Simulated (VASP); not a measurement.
# Ga3BAs4 (P-4m2) in VASP: single point with PBE

Aim: the single point of Ga3BAs4 with PBE.

Program: VASP 6.6.1. These are calculated values, not measurements. Logs are shortened: lines on timing, memory, paths and dates and some standing lists are left out, and cuts for length are marked.

### Step 1. The cell of the first run

The structure is tetragonal, space group P-4m2 (No. 115). Conventional cell: a = 3.833 Å, b = 3.833 Å, c = 11.063 Å, α = 90.00°, β = 90.00°, γ = 90.00°. B (site symmetry -4m2) has 4 As at 2.22 Å within 2.9 Å. Within 2.9 Å of As (site symmetry 2mm) lie 2 B at 2.22 Å and 2 Ga at 2.42 Å. Within 3.2 Å of As (site symmetry 2mm) lie 4 Ga at 2.41 Å. Within 3.2 Å of Ga (site symmetry 2mm) lie 4 As at 2.41 to 2.42 Å. Within 3.2 Å of Ga (site symmetry -4m2) lie 4 As at 2.41 Å.

### Step 2. Single point, PBE

The input, INCAR:

```
ALGO = Normal
EDIFF = 1E-6
ENCUT = 560
GGA = PE
GGA_COMPAT = F
ISIF = 2
ISMEAR = -1
LASPH = T
LCHARG = F
LREAL = F
LWAVE = F
NBANDS = 61
NELM = 120
PREC = Accurate
SIGMA = 0.02
```

The input, KPOINTS:

```
k-points
0
Gamma
  6 6 2
```

The input, POSCAR:

```
Ga3BAs4
1.0
    3.8325487441      0.0000000000      0.0000000000
    0.0000000000      3.8325487441      0.0000000000
    0.0000000000      0.0000000000     11.0634502232
B As Ga
1 4 3
Direct
    0.0000000000      0.0000000000      0.0000000000
    0.0000000000      0.5000000000      0.1014454825
    0.5000000000      0.0000000000      0.3674154864
    0.0000000000      0.5000000000      0.6325845136
    0.5000000000      0.0000000000      0.8985545175
    0.5000000000      0.5000000000      0.2352309543
    0.0000000000      0.0000000000      0.5000000000
    0.5000000000      0.5000000000      0.7647690457
```

Potentials or basis: VASP PAW PBE potentials, release 64 (B, As_d, Ga_d).

Launch:

```
$ cat potpaw_PBE.64/B/POTCAR potpaw_PBE.64/As_d/POTCAR potpaw_PBE.64/Ga_d/POTCAR > POTCAR
$ mpirun -np 1 vasp_std > vasp.out
```

OUTCAR:

```text
EDIFF = 1E-6
   ENCUT = 560
   GGA = PE
   ISIF = 2
   ISMEAR = -1
   LASPH = T
   LREAL = F
   NELM = 120
   PREC = Accurate

 ion  position               nearest neighbor table
   1  0.000  0.000  0.000-   2 2.22   5 2.22   2 2.22   5 2.22
   2  0.000  0.500  0.101-   1 2.22   1 2.22   6 2.42   6 2.42
   3  0.500  0.000  0.367-   6 2.41   6 2.41   7 2.41   7 2.41
   4  0.000  0.500  0.633-   8 2.41   8 2.41   7 2.41   7 2.41
   5  0.500  0.000  0.899-   1 2.22   1 2.22   8 2.42   8 2.42
   6  0.500  0.500  0.235-   3 2.41   3 2.41   2 2.42   2 2.42
   7  0.000  0.000  0.500-   3 2.41   4 2.41   4 2.41   3 2.41
   8  0.500  0.500  0.765-   4 2.41   4 2.41   5 2.42   5 2.42

  LATTYP: Found a simple tetragonal cell.
 ALAT       =     3.8325487441
 C/A-ratio  =     2.8867082879

  Lattice vectors:

 A1 = (   3.8325487441,   0.0000000000,   0.0000000000)
 A2 = (   0.0000000000,   3.8325487441,   0.0000000000)
 A3 = (   0.0000000000,   0.0000000000,  11.0634502232)

Analysis of symmetry for initial positions (statically):
=====================================================================
 Subroutine PRICEL returns:
 Original cell was already a primitive cell.

 Routine SETGRP: Setting up the symmetry group for a
 simple tetragonal supercell.

 Subroutine GETGRP returns: Found  8 space group operations
 (whereof  8 operations were pure point group operations)
 out of a pool of 16 trial point group operations.

The static configuration has the point symmetry D_2d.

Analysis of symmetry for dynamics (positions and initial velocities):
=====================================================================
 Subroutine PRICEL returns:
 Original cell was already a primitive cell.

 Routine SETGRP: Setting up the symmetry group for a
 simple tetragonal supercell.

 Subroutine GETGRP returns: Found  8 space group operations
 (whereof  8 operations were pure point group operations)
 out of a pool of 16 trial point group operations.

The dynamic configuration has the point symmetry D_2d.

 Subroutine INISYM returns: Found  8 space group operations
 (whereof  8 operations are pure point group operations),
 and found     1 'primitive' translations

----------------------------------------------------------------------------------------

                                     Primitive cell

  volume of cell :     162.5047

  direct lattice vectors                    reciprocal lattice vectors
     3.832548744  0.000000000  0.000000000     0.260922970  0.000000000  0.000000000
     0.000000000  3.832548744  0.000000000     0.000000000  0.260922970  0.000000000
     0.000000000  0.000000000 11.063450223     0.000000000  0.000000000  0.090387716

  length of vectors
     3.832548744  3.832548744 11.063450223     0.260922970  0.260922970  0.090387716

  position of ions in fractional coordinates (direct lattice)
     0.000000000  0.000000000  0.000000000
     0.000000000  0.500000000  0.101445482
     0.500000000  0.000000000  0.367415486
     0.000000000  0.500000000  0.632584514
     0.500000000  0.000000000  0.898554518
     0.500000000  0.500000000  0.235230954
     0.000000000  0.000000000  0.500000000
     0.500000000  0.500000000  0.764769046

  ion indices of the primitive-cell ions
   primitive index   ion index
                 1           1
                 2           2
                 3           3
                 4           4
                 5           5
                 6           6
                 7           7
                 8           8

----------------------------------------------------------------------------------------

 KPOINTS: k-points

Automatic generation of k-mesh.
 Grid dimensions read from file:
 generate k-points for:    6    6    2

 Generating k-lattice:

  Cartesian coordinates                     Fractional coordinates (reciprocal lattice)
     0.043487162  0.000000000  0.000000000     0.166666667  0.000000000  0.000000000
     0.000000000  0.043487162  0.000000000     0.000000000  0.166666667  0.000000000
     0.000000000  0.000000000  0.045193858     0.000000000  0.000000000  0.500000000

  Length of vectors
     0.043487162  0.043487162  0.045193858

  Shift w.r.t. Gamma in fractional coordinates (k-lattice)
     0.000000000  0.000000000  0.000000000

 Subroutine IBZKPT returns following result:
 ===========================================

 Found     20 irreducible k-points:

 Following reciprocal coordinates:
            Coordinates               Weight
  0.000000  0.000000  0.000000      1.000000
  0.166667  0.000000  0.000000      4.000000
  0.333333  0.000000  0.000000      4.000000
  0.500000  0.000000  0.000000      2.000000
  0.166667  0.166667  0.000000      4.000000
  0.333333  0.166667  0.000000      8.000000
[... 12 lines left out ...]
  0.500000  0.333333  0.500000      4.000000
  0.500000  0.500000  0.500000      1.000000
   k-points           NKPTS =     20   k-points in BZ     NKDIM =     20   number of bands    NBANDS=     61
   number of dos      NEDOS =    301   number of ions     NIONS =      8
   total plane-waves  NPLWV =  81000
   dimension x,y,z NGX =    30 NGY =   30 NGZ =   90
   dimension x,y,z NGXF=    60 NGYF=   60 NGZF=  180
   ions per type =               1   4   3
   NGX,Y,Z   is equivalent  to a cutoff of  13.01, 13.01, 13.52 a.u.
   NGXF,Y,Z  is equivalent  to a cutoff of  26.03, 26.03, 27.05 a.u.
 SYSTEM =  unknown system
   PREC   = accura    normal or accurate (medium, high low for compatibility)
   ISTART =      0    job   : 0-new  1-cont  2-samecut
   ICHARG =      2    charge: 1-file 2-atom 10-const
   ISPIN  =      1    spin polarized calculation?
   LNONCOLLINEAR =      F non collinear calculations
   LSORBIT =      F    spin-orbit coupling
   LASPH  =      T    aspherical Exc in radial PAW
   ENCUT  =  560.0 eV  41.16 Ry    6.42 a.u.   7.40  7.40 21.35*2*pi/ulx,y,z
   NELM   =    120;   NELMIN=  2; NELMDL= -5     # of ELM steps
   EDIFF  = 0.1E-05   stopping-criterion for ELM
   LREAL  =      F    real-space projection
   EDIFFG = 0.1E-04   stopping-criterion for IOM
   NSW    =      0    number of steps for IOM
   IBRION =     -1    ionic relax: 0-MD 1-quasi-New 2-CG
   NFREE  =      0    steps in history (QN), initial steepest desc. (CG)
   ISIF   =      2    stress and relaxation
   ISYM   =      2    0-nonsym 1-usesym 2-fastsym
   POTIM  = 0.5000    time-step for ionic-motion
   TEBEG  =    0.0;   TEEND  =   0.0 temperature during run
   PSTRESS=    0.0 pullay stress
   NELECT =     102.0000    total number of electrons
   NUPDOWN=      -1.0000    fix difference up-down
   EMIN   =  10.00;   EMAX   =-10.00  energy-range for DOS
   EFERMI =   0.00;   METHOD = LEGACY
   ISMEAR =    -1;   SIGMA  =   0.02  broadening in eV -4-tet -1-fermi 0-gaus
   EFERMI_NEDOS =   21; number of points for ismear=-14 and -15
   IALGO  =     38    algorithm
   IMIX   =      4    mixing-type and parameters
     AMIX     =   0.40;   BMIX     =  1.00
     AMIX_MAG =   1.60;   BMIX_MAG =  1.00
  volume/ion in A,a.u.               =      20.31       137.08
  Fermi-wavevector in a.u.,A,eV,Ry     =   1.401693  2.648816 26.731955  1.964743
  Thomas-Fermi vector in A             =   2.524529
   LORBIT       =      0    0 simple, 1 ext, 2 COOP (PROOUT), +10 PAW based schemes
   GGA     = PE    functional components
   LHFCALC =     F    Hartree Fock is set to
   AEXX    =    0.0000 exact exchange contribution
   IVDW    =     0    specifies the selected vdW correction
   LEPSILON=     F    determine dielectric tensor
   LRPA    =     F    only Hartree local field effects (RPA)
 non-spin polarized calculation
  energy-cutoff  :      560.00
  volume of cell :      162.50
 maximum number of plane-waves:      4946
 NGX is ok and might be reduce to    30
   NGX = 15   NGY = 15   NGZ = 43

 number of electron     102.0000009 magnetization

 Free energy of the ion-electron system (eV)
  ---------------------------------------------------
  ext. energy  EPLUGINS =         0.00000000
  ---------------------------------------------------
  free energy    TOTEN  =       -35.11536531 eV

  energy without entropy =      -35.11536526  energy(sigma->0) =      -35.11536528

 E-fermi :   3.9218     XC(G=0): -10.1673

 val. band max:        3.6550607590   @ k =   0.0000   0.0000   0.0000
 cond. band min:       4.1954101499   @ k =   0.5000   0.0000   0.0000
 fundamental gap:      0.5403493909
 Fermi energy:         3.9218426044

 k-point     1 :       0.0000    0.0000    0.0000
  band No.  band energies     occupation
      1     -31.9993      2.00000
      2     -31.9993      2.00000
      3     -31.9978      2.00000
      4     -31.9972      2.00000
      5     -31.9887      2.00000
      6     -31.9887      2.00000
[... 53 lines left out ...]
     60       6.9896      0.00000
     61       7.5226      0.00000

 k-point     2 :       0.1667    0.0000    0.0000
  band No.  band energies     occupation
      1     -31.9994      2.00000
      2     -31.9992      2.00000
      3     -31.9975      2.00000
      4     -31.9967      2.00000
      5     -31.9890      2.00000
      6     -31.9889      2.00000
[... 53 lines left out ...]
     60       7.6921      0.00000
     61       8.2718      0.00000

 k-point     3 :       0.3333    0.0000    0.0000
  band No.  band energies     occupation
      1     -31.9994      2.00000
      2     -31.9991      2.00000
      3     -31.9972      2.00000
      4     -31.9955      2.00000
      5     -31.9896      2.00000
      6     -31.9892      2.00000
[... 1077 lines left out ...]
     60       9.3556      0.00000
     61      10.1848      0.00000

 k-point    20 :       0.5000    0.5000    0.5000
  band No.  band energies     occupation
      1     -32.0026      2.00000
      2     -31.9958      2.00000
      3     -31.9948      2.00000
      4     -31.9948      2.00000
      5     -31.9922      2.00000
      6     -31.9874      2.00000
[... 53 lines left out ...]
     60      10.7632      0.00000
     61      10.7772      0.00000

------------------------ aborting loop because EDIFF is reached ----------------------------------------

  FORCE on cell =-STRESS in cart. coord.  units (eV):
  Direction    XX          YY          ZZ          XY          YZ          ZX
  --------------------------------------------------------------------------------------
  -------------------------------------------------------------------------------------
  Total        2.6512533      2.6512533      2.8685005      0.0000000      0.0000000     -0.0000000
  in kB       26.1394138     26.1394138     28.2813119      0.0000000      0.0000000     -0.0000000
  external PRESSURE =      26.8533799 kB  Pullay stress =       0.0000000 kB

 VOLUME and BASIS-vectors are now :
 -----------------------------------------------------------------------------
  energy-cutoff  :      560.00
  volume of cell :      162.50
      direct lattice vectors                 reciprocal lattice vectors
     3.832548744  0.000000000  0.000000000     0.260922970  0.000000000  0.000000000
     0.000000000  3.832548744  0.000000000     0.000000000  0.260922970  0.000000000
     0.000000000  0.000000000 11.063450223     0.000000000  0.000000000  0.090387716

 POSITION                                       TOTAL-FORCE (eV/Angst)
 -----------------------------------------------------------------------------------
      0.00000      0.00000      0.00000         0.000000     -0.000000      0.000000
      0.00000      1.91627      1.12234        -0.000000     -0.000000     -0.224334
      1.91627      0.00000      4.06488         0.000000     -0.000000     -0.001489
      0.00000      1.91627      6.99857         0.000000      0.000000      0.001489
      1.91627      0.00000      9.94111         0.000000     -0.000000      0.224334
      1.91627      1.91627      2.60247         0.000000      0.000000     -0.008704
      0.00000      0.00000      5.53173         0.000000      0.000000      0.000000
      1.91627      1.91627      8.46098         0.000000     -0.000000      0.008704
 -----------------------------------------------------------------------------------
    total drift:                                0.000000      0.000000     -0.000000

  FREE ENERGIE OF THE ION-ELECTRON SYSTEM (eV)
  ---------------------------------------------------
  free  energy   TOTEN  =       -35.1153653098 eV

  energy  without entropy=      -35.1153652575  energy(sigma->0) =      -35.11536528
```

Run time: 3.6 min. Hardware: 1 thread of Intel Xeon Platinum 8259CL at 2.50GHz (Skylake/Cascade Lake), shared host; peak memory 0.37 GiB.

Results:

```
Free energy            : -35.1154 eV
Pressure               : 2.7 GPa
Largest force          : 0.224 eV/Å
Band gap on the k mesh : 0.54 eV (least direct gap 0.55 eV)
```

Forces in eV/Å, atoms in the order of the input:
```
B    0.000  0.000  0.000
As   0.000  0.000 -0.224
As   0.000  0.000 -0.001
As   0.000  0.000  0.001
As   0.000  0.000  0.224
Ga   0.000  0.000 -0.009
Ga   0.000  0.000  0.000
Ga   0.000  0.000  0.009
```

Caveat: semilocal functionals underestimate gaps, and a narrow one can read as zero. A k mesh can miss the band edges.
